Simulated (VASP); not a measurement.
# Germanene 3 layers, AB in VASP, part 2 of 3

Wanted: how germanene 3 layers, AB relaxes, and what it costs to take an electron out.

VASP 6.6.1; PBE; plane waves and PAW (Ge).

So far. Step 2 (Surface relaxation): The run ended after 37 ionic steps, 0.160 eV below its first step, once forces and stress met EDIFFG = -0.02.

**3. Potential and states of the slab**

A static run writes the electrostatic potential without exchange and correlation (LVHAR), which is flat in the vacuum and gives the level to count from. The dipole correction cancels the field that unlike faces would set up across the vacuum.

Contents of INCAR:

```
SYSTEM = Ge
PREC = Normal
ENCUT = 300
EDIFF = 1E-06
NELM = 120
ISMEAR = -1
SIGMA = 0.05
LREAL = .FALSE.
ALGO = Fast
GGA = PE
NBANDS = 28
LORBIT = 11
LWAVE = .FALSE.
LCHARG = .TRUE.
LASPH = .TRUE.
IDIPOL = 3
LDIPOL = .TRUE.
DIPOL = 0.5 0.5 0.5
LVHAR = .TRUE.
LVACPOTAV = .TRUE.
LELF = .TRUE.
NEDOS = 1500
```

Contents of POSCAR:

```
Ge
1.0
    4.0562408503      0.0000000000      0.0000000000
   -2.0281204251      3.5128076202      0.0000000000
    0.0000000000      0.0000000000     26.0700000000
Ge
6
Direct
    0.6666666667      0.3333333333      0.3547709547
    0.3333333333      0.6666666667      0.3847550089
    0.0000000000      0.0000000000      0.4822735093
    0.6666666667      0.3333333333      0.5159553382
    0.6666666667      0.3333333333      0.6156915009
    0.3333333333      0.6666666667      0.6465536881
```

Contents of KPOINTS:

```
Automatic mesh
0
Gamma
12 12 1
0 0 0
```

The projector-augmented-wave data sets are Ge (PBE family, release 64).

The run is started by

```console
$ mpirun -np 2 vasp_std
```

Log:

```text
[banner, memory and clock lines left out]
running    2 mpi-ranks, on    1 nodes
 distrk:  each k-point on    2 cores,    1 groups
 distr:  one band on    1 cores,    2 groups

 POSCAR found type information on POSCAR Ge
 POSCAR found :  1 types and       6 ions
 LDA part: xc-table for (Slater+PW92), standard interpolation
 POSCAR, INCAR and KPOINTS ok, starting setup
 FFT: planning ... GRIDC
 FFT: planning ... GRID_SOFT
 FFT: planning ... GRID
 WAVECAR not read
 entering main loop
       N       E                     dE             d eps       ncg     rms          rms(c)
DAV:   1     0.839939606033E+02    0.83994E+02   -0.53456E+03  1064   0.394E+02
DAV:   2    -0.158471569619E+02   -0.99841E+02   -0.96103E+02  1520   0.949E+01
DAV:   3    -0.247808573578E+02   -0.89337E+01   -0.87413E+01  1364   0.292E+01
DAV:   4    -0.249930936029E+02   -0.21224E+00   -0.21203E+00  1388   0.511E+00
DAV:   5    -0.249968587753E+02   -0.37652E-02   -0.37650E-02  1400   0.646E-01    0.444E+00
RMM:   6    -0.247892473847E+02    0.20761E+00   -0.82480E-02  1230   0.838E-01    0.268E+00
RMM:   7    -0.248230276359E+02   -0.33780E-01   -0.14756E-01  1368   0.122E+00    0.115E+00
RMM:   8    -0.247245397655E+02    0.98488E-01   -0.28931E-02  1379   0.550E-01    0.646E-01
RMM:   9    -0.246893087533E+02    0.35231E-01   -0.50291E-03  1310   0.256E-01    0.154E-01
RMM:  10    -0.246884839742E+02    0.82478E-03   -0.15552E-03  1373   0.146E-01    0.665E-02
RMM:  11    -0.246879453694E+02    0.53860E-03   -0.56298E-04  1401   0.852E-02    0.327E-02
RMM:  12    -0.246877790633E+02    0.16631E-03   -0.24237E-04  1392   0.486E-02    0.180E-02
RMM:  13    -0.246880214936E+02   -0.24243E-03   -0.19438E-04  1407   0.376E-02    0.107E-02
RMM:  14    -0.246883708554E+02   -0.34936E-03   -0.51306E-05  1432   0.202E-02    0.536E-03
RMM:  15    -0.246884748082E+02   -0.10395E-03   -0.14253E-05  1411   0.985E-03    0.297E-03
RMM:  16    -0.246885688047E+02   -0.93997E-04   -0.57711E-06  1322   0.591E-03    0.148E-03
RMM:  17    -0.246885895354E+02   -0.20731E-04   -0.17926E-06  1239   0.310E-03    0.937E-04
RMM:  18    -0.246885987031E+02   -0.91677E-05   -0.12072E-06  1264   0.211E-03    0.408E-04
RMM:  19    -0.246886076841E+02   -0.89811E-05   -0.23528E-07  1053   0.111E-03    0.293E-04
RMM:  20    -0.246886161548E+02   -0.84707E-05   -0.33965E-07  1060   0.997E-04    0.178E-04
RMM:  21    -0.246886200904E+02   -0.39356E-05   -0.11549E-07   988   0.773E-04    0.926E-05
RMM:  22    -0.246886208522E+02   -0.76182E-06   -0.13468E-08   860   0.557E-04
|                                                                             |
|           W    W    AA    RRRRR   N    N  II  N    N   GGGG   !!!           |
|           W    W   A  A   R    R  NN   N  II  NN   N  G    G  !!!           |
|           W    W  A    A  R    R  N N  N  II  N N  N  G       !!!           |
|           W WW W  AAAAAA  RRRRR   N  N N  II  N  N N  G  GGG   !            |
|           WW  WW  A    A  R   R   N   NN  II  N   NN  G    G                |
|           W    W  A    A  R    R  N    N  II  N    N   GGGG   !!!           |
|                                                                             |
|     Did not find any points to average over, which means that no vacuum     |
|     field-free region was found. Please increase the size of  your cell     |
|     in the dimension of the dipole correction to obtain accurate            |
|     workfunction values.                                                    |
|                                                                             |

   1 F= -.24688621E+02 E0= -.24678888E+02  d E =-.194660E-01
```

It took 22 s on 2 MPI ranks of Intel Xeon 6975P-C (Granite Rapids), shared host; peak memory 0.33 GiB.

From OUTCAR (step 3):

```text
  LATTYP: Found a hexagonal cell.
 ALAT       =     4.0562408503
 C/A-ratio  =     6.4271331418

The static configuration has the point symmetry C_3v.

 Found     19 irreducible k-points:

   k-points           NKPTS =     19   k-points in BZ     NKDIM =     19   number of bands    NBANDS=     28

   dimension x,y,z NGX =    18 NGY =   18 NGZ =  112
   dimension x,y,z NGXF=    36 NGYF=   36 NGZF=  224

   ENCUT  =  300.0 eV  22.05 Ry    4.70 a.u.   5.73  5.73 36.82*2*pi/ulx,y,z

   NELECT =      24.0000    total number of electrons

 dipolmoment           0.000000      0.000000      0.003885 electrons x Angstroem

 E-fermi :  -1.6664

 k-point     1 :       0.0000    0.0000    0.0000
  band No.  band energies     occupation
    ...
      6      -3.5802      2.00000
      7      -2.1747      1.99992
      8      -2.1747      1.99992
      9      -1.9744      1.99578
     10      -1.9744      1.99578
     11      -1.6076      0.47096
     12      -1.6076      0.47096
     13      -1.1748      0.00011
     14      -0.8790      0.00000
     15      -0.3606      0.00000
    ...

 k-point     2 :       0.0833    0.0000    0.0000
  band No.  band energies     occupation
    ...
      8      -2.7715      2.00000
      9      -2.3761      2.00000
     10      -2.1281      1.99980
     11      -2.0003      1.99748
     12      -1.7102      1.41152
     13      -0.3422      0.00000
     14      -0.1466      0.00000
     15      -0.0446      0.00000
     16       0.2622      0.00000
     17       1.2050      0.00000
    ...

  Total        0.0213717      0.0213717     -0.1337723      0.0000000      0.0000000      0.0000000
  in kB        0.0921787      0.0921787     -0.5769760      0.0000000      0.0000000      0.0000000
  external PRESSURE =      -0.1308729 kB  Pullay stress =       0.0000000 kB

  energy-cutoff  :      300.00
  volume of cell :      371.47
      direct lattice vectors                 reciprocal lattice vectors
     4.056240850  0.000000000  0.000000000     0.246533684  0.142336289  0.000000000
    -2.028120425  3.512807620  0.000000000     0.000000000  0.284672578  0.000000000
     0.000000000  0.000000000 26.070000000     0.000000000  0.000000000  0.038358266

 POSITION                                       TOTAL-FORCE (eV/Angst)
 -----------------------------------------------------------------------------------
      2.02812      1.17094      9.24888         0.000000      0.000000     -0.003675
     -0.00000      2.34187     10.03056        -0.000000      0.000000      0.007950
      0.00000      0.00000     12.57287         0.000000     -0.000000      0.014091
      2.02812      1.17094     13.45096         0.000000     -0.000000      0.011441
      2.02812      1.17094     16.05108        -0.000000      0.000000     -0.012281
     -0.00000      2.34187     16.85565         0.000000      0.000000     -0.017526
 -----------------------------------------------------------------------------------
    total drift:                               -0.000000     -0.000000      0.000199

  FREE ENERGIE OF THE ION-ELECTRON SYSTEM (eV)
  ---------------------------------------------------
  free  energy   TOTEN  =       -24.6886208522 eV

  energy  without entropy=      -24.6691548679  energy(sigma->0) =      -24.67888786

 vacuum level on the upper side and lower side of the slab         2.910         2.861

 total charge
# of ion       s       p       d       tot
------------------------------------------
    1        1.197   1.081   0.043   2.321
    2        1.184   1.098   0.048   2.330
    3        1.193   1.063   0.045   2.302
    4        1.171   1.129   0.053   2.354
    5        1.159   1.162   0.055   2.376
    6        1.195   1.087   0.041   2.324
--------------------------------------------------
tot          7.101   6.621   0.285  14.006

[... 1 part as in an earlier step ...]

[... 7 further parts left out ...]
```

This step gave:

```
electronic cycles                          : 22
DOS at the Fermi level                     : 2.293 states/eV/cell
dipole moment                              : 0, 0, 0.003885 e·Å
vacuum levels                              : 2.91, 2.861 eV
work functions of the upper and lower face : 4.576, 4.527 eV
```

The density of states has structure finer than the step of the table below, so its rows give means over 1 eV, whole bins alone (the curve runs from -12.0 to 7.93 eV). Peaks (eV: height): total 5.0: 7.04, 5.8: 7.07, 6.2: 6.44, 7.0: 6.28; Ge s -10.2: 1.83, -9.6: 2.27, -9.2: 2.28, -8.7: 1.72; Ge p -3.1: 2.08, -2.2: 2.48, -1.1: 1.96, -0.4: 2.13; Ge d 4.9: 0.509, 5.6: 0.508, 6.2: 0.431, 6.9: 0.416.

Means over bins of 0.073 eV. The density of states by energy, zero at the Fermi level; means over each step; values in states/eV/cell:

| energy (eV) | total | Ge s | Ge p | Ge d |
| --- | --- | --- | --- | --- |
| -11 | 1.18 | 0.704 | 0.0261 | 0.00223 |
| -10 | 2.39 | 1.44 | 0.0991 | 0.0104 |
| -9 | 2.13 | 1.28 | 0.129 | 0.0145 |
| -8 | 0.860 | 0.486 | 0.0825 | 0.00684 |
| -7 | 2.12 | 1.12 | 0.278 | 0.0196 |
| -6 | 1.75 | 0.882 | 0.258 | 0.0188 |
| -5 | 0.741 | 0.383 | 0.117 | 0.0102 |
| -4 | 0.759 | 0.265 | 0.186 | 0.00811 |
| -3 | 3.14 | 0.160 | 1.32 | 0.0325 |
| -2 | 3.96 | 0.163 | 1.83 | 0.0594 |
| -1 | 3.32 | 0.113 | 1.58 | 0.0686 |
| 0 | 3.00 | 0.137 | 1.32 | 0.0591 |
| 1 | 2.13 | 0.144 | 0.856 | 0.0593 |
| 2 | 2.44 | 0.372 | 0.692 | 0.127 |
| 3 | 3.80 | 0.413 | 1.17 | 0.236 |
| 4 | 3.46 | 0.234 | 1.01 | 0.230 |
| 5 | 6.10 | 0.159 | 1.39 | 0.427 |
| 6 | 6.13 | 0.153 | 1.38 | 0.402 |
| 7 | 4.98 | 0.0951 | 0.926 | 0.305 |

Zero at the Fermi level. Table of planar average of the electrostatic potential by height:

| height (Å) | planar average of the electrostatic potential (eV) |
| --- | --- |
| 0 | 4.55 |
| 1 | 4.53 |
| 2 | 4.53 |
| 3 | 4.53 |
| 4 | 4.53 |
| 5 | 4.53 |
| 6 | 4.52 |
| 7 | 4.44 |
| 8 | 3.33 |
| 9 | -4.39 |
| 10 | -6.62 |
| 11 | 1.77 |
| 12 | -2.02 |
| 13 | -8.79 |
| 14 | -2.25 |
| 15 | 2.40 |
| 16 | -5.60 |
| 17 | -4.76 |
| 18 | 3.02 |
| 19 | 4.45 |
| 20 | 4.57 |
| 21 | 4.58 |
| 22 | 4.58 |
| 23 | 4.58 |
| 24 | 4.58 |
| 25 | 4.58 |

Density of states in the PAW spheres, an atom over height of the layer and energy from the Fermi level.

Ten even steps from '_' (0.038 states/eV) to '@' (0.464 states/eV), each cell a mean:
```
==--++--::**
::..++--::%%
**==%%**==%%
++**++==--==
####**++**++
%%##++++****
**##==++%%##
++**##@@@@##
----==++++--
==++%%%%##++
..::::::....
....____....
....________
....________
....________
----::::::::
::..========
------------
::--==++====
****==++**++
======--::==
____::____--
```
Columns: height of the layer (Å) from 9.2 to 16.9 (not evenly spaced); rows upwards: energy from the Fermi level (eV) from -7.9 to 0.5.

Valence density in the ca plane at fractional y = 0.333, with atoms of Ge within 0.2 Å of it. It is the smooth field of the valence electrons, not physical close to the nuclei.

Ten even steps from '0' (-0.05 e/Å³) to '9' (0.39 e/Å³), each cell a mean:
```
11111124678753222357886433468875321111111111
11111236899963222358999765799985321111111111
11111247844863222358636988973586321111111111
11111248711763212358404999950386321111111111
11111247866863222358757987985686321111111111
11111135899863222358998755689985321111111111
11111123578754222356776433457875321111111111
11111112345654323455553222235565321111111111
11111112234554333455542211224555422111111111
11111112235554333455543211234555421111111111
11111112356654323356654322235665321111111111
```
Columns run along c (16.0 Å, from fractional 0.22 to 0.84 of the cell), rows up along a (4.1 Å). Atoms in or near the plane, at fractional coordinates: Ge at (0.35, 0.67), Ge at (0.52, 0.67), Ge at (0.62, 0.67).

Electrostatic potential energy in the ca plane at fractional y = 0.333, with atoms of Ge within 0.2 Å of it. With pseudopotentials it is smooth inside the atoms' cores, unlike the true potential.

Ten even steps from '0' (-32 eV) to '9' (3 eV), each cell a mean:
```
99999998877889999988767899876788999999999999
99999987300479999985101588620158999999999999
99999984043058999972151277305216899999999999
99999983187048999961494167129505899999999999
99999984022068999972030277303117999999999999
99999997412589999986313688731258999999999999
99999999877889999988778899887788999999999999
99999999988888999988889999998888999999999999
99999999998888999888899999999888899999999999
99999999998888999888899999999888899999999999
99999999988889999988889999998888999999999999
```
Columns run along c (16.0 Å, from fractional 0.22 to 0.84 of the cell; values clipped at the 3rd and 97th percentile), rows up along a (4.1 Å). Atoms in or near the plane, at fractional coordinates: Ge at (0.35, 0.67), Ge at (0.52, 0.67), Ge at (0.62, 0.67).

ELF in the ca plane at fractional y = 0.333, with atoms of Ge within 0.2 Å of it. It is the smooth field of the valence electrons, not physical close to the nuclei.

Ten even steps from '0' (0.00) to '9' (0.87), each cell a mean:
```
00012468898864211368888644678887532100000000
00024689999864101268998876888987421000000000
00125899987763100268878988987787421000000000
00135899976763100267767999986676420000000000
00125799988763100268888988888887421000000000
00013689999864201368998866789987421000000000
00002357888765212467887533578887542100000000
00000124566775323567764311246777654210000000
00000011245666423676542100124567765320000000
00000012345676423576642100124567765310000000
00000134567775312567765311356777654210000000
```
Columns run along c (16.0 Å, from fractional 0.22 to 0.84 of the cell), rows up along a (4.1 Å). Atoms in or near the plane, at fractional coordinates: Ge at (0.35, 0.67), Ge at (0.52, 0.67), Ge at (0.62, 0.67).

The map of layer states is cut here 0.5 eV above the Fermi level, so it leaves out the states above that.

The vacuum level lies 4.58 eV above the Fermi level at the upper face; the two faces differ by 0.05 eV, the step that the slab's dipole of 0.004 e·Å makes.

The program found no field-free point at its default tolerance, but its printed level agrees with the flat part of the planar average.

On this mesh the fine structure of the density of states is sampling noise, and high empty states may be cut by the number of bands.

**4. The slab in a field, field -0.1**

A field across the slab, with the atoms held, gives the electronic response: the dipole changes linearly with the field, and the energy has a linear term from the slab's own dipole and a quadratic one from its polarisability.

Contents of INCAR:

```
SYSTEM = Ge
PREC = Normal
ENCUT = 300
EDIFF = 1E-06
NELM = 120
ISMEAR = -1
SIGMA = 0.05
LREAL = .FALSE.
ALGO = Fast
GGA = PE
NBANDS = 18
LORBIT = 11
LWAVE = .FALSE.
LCHARG = .FALSE.
KPAR = 2
LASPH = .TRUE.
IDIPOL = 3
LDIPOL = .TRUE.
DIPOL = 0.5 0.5 0.5
EFIELD = -0.1
LVHAR = .TRUE.
```

POSCAR is that of step 3.

KPOINTS is that of step 3.

The run is started by

```console
$ mpirun -np 2 vasp_std
```

Log:

```text
[... set-up lines as in an earlier step ...]
 entering main loop
       N       E                     dE             d eps       ncg     rms          rms(c)
DAV:   1     0.102165941285E+03    0.10217E+03   -0.57965E+03   684   0.617E+02
DAV:   2    -0.143269682276E+02   -0.11649E+03   -0.11400E+03   986   0.132E+02
DAV:   3    -0.248616938702E+02   -0.10535E+02   -0.10401E+02   896   0.460E+01
DAV:   4    -0.251165748341E+02   -0.25488E+00   -0.25431E+00   974   0.798E+00
DAV:   5    -0.251227972353E+02   -0.62224E-02   -0.62211E-02   948   0.112E+00    0.454E+00
RMM:   6    -0.256618826418E+02   -0.53909E+00   -0.11447E+00   812   0.260E+00    0.353E+00
RMM:   7    -0.249563744274E+02    0.70551E+00   -0.56618E-01   799   0.197E+00    0.244E+00
RMM:   8    -0.247007305512E+02    0.25564E+00   -0.16652E-01   735   0.179E+00    0.494E-01
RMM:   9    -0.246934835034E+02    0.72470E-02   -0.32393E-02   823   0.848E-01    0.170E-01
RMM:  10    -0.246925463334E+02    0.93717E-03   -0.70420E-03   867   0.337E-01    0.129E-01
RMM:  11    -0.246916030803E+02    0.94325E-03   -0.26469E-03   801   0.231E-01    0.379E-02
RMM:  12    -0.246915329373E+02    0.70143E-04   -0.63831E-04   877   0.107E-01    0.267E-02
RMM:  13    -0.246915998090E+02   -0.66872E-04   -0.54833E-04   835   0.775E-02    0.162E-02
RMM:  14    -0.246917550749E+02   -0.15527E-03   -0.10978E-04   829   0.395E-02    0.116E-02
RMM:  15    -0.246921109138E+02   -0.35584E-03   -0.11715E-04   840   0.357E-02    0.623E-03
RMM:  16    -0.246922140779E+02   -0.10316E-03   -0.15915E-05   762   0.153E-02    0.352E-03
RMM:  17    -0.246922800056E+02   -0.65928E-04   -0.10529E-05   731   0.110E-02    0.243E-03
RMM:  18    -0.246923031504E+02   -0.23145E-04   -0.22818E-06   631   0.529E-03    0.845E-04
RMM:  19    -0.246923129188E+02   -0.97684E-05   -0.29589E-06   650   0.403E-03    0.704E-04
RMM:  20    -0.246923210233E+02   -0.81044E-05   -0.58154E-07   498   0.234E-03    0.320E-04
RMM:  21    -0.246923294659E+02   -0.84427E-05   -0.45005E-07   417   0.185E-03    0.251E-04
RMM:  22    -0.246923350527E+02   -0.55868E-05   -0.36935E-07   394   0.168E-03    0.139E-04
RMM:  23    -0.246923365538E+02   -0.15011E-05   -0.82786E-08   293   0.131E-03    0.450E-05
RMM:  24    -0.246923368913E+02   -0.33747E-06   -0.36130E-08   218   0.121E-03
   1 F= -.24692337E+02 E0= -.24682604E+02  d E =-.194654E-01
```

It took 17 s on 2 MPI ranks; peak memory 0.38 GiB; 33 s of CPU time.

OUTCAR, selected parts (step 4):

```text
The static configuration has the point symmetry C_3v.

 Found     19 irreducible k-points:

   NELECT =      24.0000    total number of electrons

 dipolmoment           0.000000      0.000000     -0.078206 electrons x Angstroem

 E-fermi :  -1.6615

 k-point     1 :       0.0000    0.0000    0.0000
  band No.  band energies     occupation
    ...
      6      -3.5758      2.00000
      7      -2.1715      1.99993
      8      -2.1715      1.99993
      9      -1.9739      1.99614
     10      -1.9739      1.99614
     11      -1.6039      0.47993
     12      -1.6039      0.47992
     13      -1.1730      0.00011
     14      -0.8757      0.00000
     15      -0.3543      0.00000
    ...

 k-point     2 :       0.0833    0.0000    0.0000
  band No.  band energies     occupation
    ...
      8      -2.7710      2.00000
      9      -2.3731      2.00000
     10      -2.1272      1.99982
     11      -1.9963      1.99753
     12      -1.7067      1.42319
     13      -0.3370      0.00000
     14      -0.1436      0.00000
     15      -0.0422      0.00000
     16       0.2572      0.00000
     17       1.2015      0.00000
    ...

  Total        0.0264607      0.0264607     -0.1354719      0.0000000      0.0000000     -0.0000000
  in kB        0.1141281      0.1141281     -0.5843063      0.0000000      0.0000000     -0.0000000
  external PRESSURE =      -0.1186833 kB  Pullay stress =       0.0000000 kB

 POSITION                                       TOTAL-FORCE (eV/Angst)
 -----------------------------------------------------------------------------------
      2.02812      1.17094      9.24888         0.000000     -0.000000     -0.006256
     -0.00000      2.34187     10.03056         0.000000     -0.000000      0.009439
      0.00000      0.00000     12.57287        -0.000000     -0.000000      0.013392
      2.02812      1.17094     13.45096        -0.000000      0.000000      0.011794
      2.02812      1.17094     16.05108         0.000000      0.000000     -0.003553
     -0.00000      2.34187     16.85565         0.000000     -0.000000     -0.024815
 -----------------------------------------------------------------------------------
    total drift:                               -0.000000     -0.000000      0.000263

  FREE ENERGIE OF THE ION-ELECTRON SYSTEM (eV)
  ---------------------------------------------------
  free  energy   TOTEN  =       -24.6923368913 eV

  energy  without entropy=      -24.6728714875  energy(sigma->0) =      -24.68260419

 vacuum level on the upper side and lower side of the slab         3.644         2.124

 total charge
# of ion       s       p       d       tot
------------------------------------------
    1        1.197   1.082   0.043   2.322
    2        1.184   1.098   0.048   2.330
    3        1.193   1.064   0.045   2.302
    4        1.171   1.129   0.053   2.354
    5        1.159   1.162   0.055   2.376
    6        1.196   1.086   0.041   2.323
--------------------------------------------------
tot          7.101   6.621   0.285  14.007

[... 8 parts as in an earlier step ...]

[... 5 further parts left out ...]
```

This step gave:

| Item | Value |
| --- | --- |
| electronic cycles | 24 |
| Fermi energy | -1.661 eV |
| dipole moment | 0, 0, -0.07821 e·Å |

Zero at the Fermi level. Planar average of the electrostatic potential against height:

| height (Å) | planar average of the electrostatic potential (eV) |
| --- | --- |
| 0 | 4.55 |
| 1 | 3.84 |
| 2 | 3.94 |
| 3 | 4.04 |
| 4 | 4.14 |
| 5 | 4.24 |
| 6 | 4.33 |
| 7 | 4.34 |
| 8 | 3.31 |
| 9 | -4.40 |
| 10 | -6.62 |
| 11 | 1.77 |
| 12 | -2.02 |
| 13 | -8.79 |
| 14 | -2.25 |
| 15 | 2.40 |
| 16 | -5.61 |
| 17 | -4.76 |
| 18 | 3.03 |
| 19 | 4.53 |
| 20 | 4.74 |
| 21 | 4.84 |
| 22 | 4.95 |
| 23 | 5.05 |
| 24 | 5.15 |
| 25 | 5.25 |

VASP counts the dipole in electrons times Å, so a positive number points the physical dipole along −c. A positive EFIELD is likewise a physical field along −c.

Energy at zero smearing: -24.68260 eV.

(Part 2 of 3 ends here.)

[Lines on the potential files, build, host, timing and source positions are cut from VASP's logs without a mark.]

[Logs are printed without paths, hosts, clocks, repeated set-up lines and the standing remarks that a program may print on its own settings, such as how far it seeks lower states.]

[Hosts, paths, dates, database ids (printed as entryN), source tags and the programs' standing remarks are cut or masked in the printed files.]

[Runs that stopped without an error message from VASP are left out.]

[In band tables of VASP the shares of atoms and orbitals are scaled to a sum of 1 inside the atoms' spheres.]
